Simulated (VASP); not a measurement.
Computed with PBE GGA, VASP's PBE PAW potentials (set 64) (plane waves; VASP).

Input for VASP

POSCAR:
```
Cd31Te32
13.2498870
  1.0000000271   0.0000000000   0.0000000000
  0.0000000000   1.0000000271   0.0000000000
  0.0000000000   0.0000000000   1.0000000271
Cd Te
31 32
Cart
  0.4999259658   0.0003423031   0.0000702256
  0.7493698400   0.2507216358   0.9992934960
  0.7491068315   0.9988733859   0.2512010312
  0.0000170052   0.0001822046   0.0002189067
  0.2510536090   0.2510263377   0.0012670838
  0.5000728370   0.5000718124   0.0001189850
  0.7491682662   0.7494113665   0.0009397909
  0.2510350352   0.0014242945   0.2510380233
  0.5056583475   0.2544179664   0.2544809530
  0.7459397458   0.4947667637   0.2543208953
  0.5000254580   0.0001621666   0.4999736252
  0.7458433648   0.2544190088   0.4946180149
  0.7488416775   0.0012478146   0.7490710274
  0.0000180700   0.4999239009   0.0001378394
  0.2507245279   0.7495362304   0.9993109029
  0.0012025737   0.2510192167   0.2511674506
  0.2544590663   0.5055358014   0.2544352136
  0.4945711956   0.7457805932   0.2543509835
  0.9998955753   0.0001833605   0.4998029263
  0.2542710206   0.2543898371   0.5057851341
  0.7456747353   0.7456521978   0.5060141738
  0.2509373691   0.9989392831   0.7491608034
  0.4943593189   0.2544011710   0.7457539554
  0.7457565420   0.5053004943   0.7459392304
  0.9989651429   0.7493226202   0.2509715033
  0.9998532991   0.5001215465   0.5000675156
  0.2543336104   0.7457675201   0.4944504251
  0.9991237469   0.2507967011   0.7493594912
  0.2542669692   0.4947570925   0.7458521744
  0.5055671885   0.7456429201   0.7459449534
  0.0009526346   0.7493476131   0.7492160381
  0.6254518232   0.1252848827   0.1255070887
  0.8748255915   0.3747014717   0.1254558575
  0.8747237021   0.1254001879   0.3746677797
  0.1250667824   0.1252811148   0.1251440732
  0.3755023253   0.3754800527   0.1268274330
  0.6247040640   0.6247633033   0.1266700449
  0.8749394451   0.8750669913   0.1251896142
  0.3754410225   0.1268733690   0.3756191009
  0.6164945774   0.3836616850   0.3834894312
  0.8733897632   0.6248560318   0.3755910413
  0.6244751775   0.1268556127   0.6245030511
  0.8734891804   0.3754002969   0.6248083139
  0.8748724564   0.1251004998   0.8749944432
  0.1252657973   0.6253679734   0.1254114215
  0.3747583720   0.8749415664   0.1254421008
  0.1266806329   0.3756049708   0.3755998973
  0.3835869542   0.6165404902   0.3835732068
  0.6245763596   0.8733305783   0.3757592234
  0.1252760360   0.1252736688   0.6253197689
  0.3835622166   0.3837587843   0.6164004738
  0.6164288890   0.6161873634   0.6165155347
  0.8747302001   0.8749310386   0.6254347756
  0.3746035318   0.1253967860   0.8748062811
  0.6245975545   0.3752314216   0.8736356211
  0.8747437580   0.6253019605   0.8748024999
  0.1253130556   0.8748972371   0.3746414492
  0.1265836067   0.6247629325   0.6246366637
  0.3756093790   0.8734138571   0.6245629967
  0.1253891969   0.3747000590   0.8748211862
  0.3753328382   0.6247581726   0.8736161828
  0.6252164730   0.8748743426   0.8747983152
  0.1250825218   0.8750839359   0.8750541554
```

### INCAR
```
SYSTEM = Cd31Te32
PREC = Normal
ENCUT = 400
EDIFF = 1E-6
NELM = 100
ALGO = Fast
LREAL = Auto
LASPH = .TRUE.
ISMEAR = 0
SIGMA = 0.05
GGA = PE
LMAXMIX = 4
LWAVE = .TRUE.
LCHARG = .FALSE.
NELMIN = 4
ISYM = 0
NELECT = 563.0
ISPIN = 2
NUPDOWN = 3
MAGMOM = 63*0.0476
LORBIT = 11
LHYPERFINE = .TRUE.
```

### KPOINTS
```
Automatic mesh
0
Gamma
1 1 1
0 0 0
```

POTCAR, in this order: Cd Te (PBE.64 set). Program: vasp_gam. Read from the step before: WAVECAR.

Problem. What will the output report for the largest plane-wave count and FFT grid (NGX, NGY, NGZ)?

Solution. 
| Item | Value |
|---|---|
| largest plane-wave count | 21106 |
| FFT grid (NGX, NGY, NGZ) | 70 × 70 × 70 |

The cell is a supercell with a defect, built from CdTe (zinc blende): vac_Cd, charge +1.
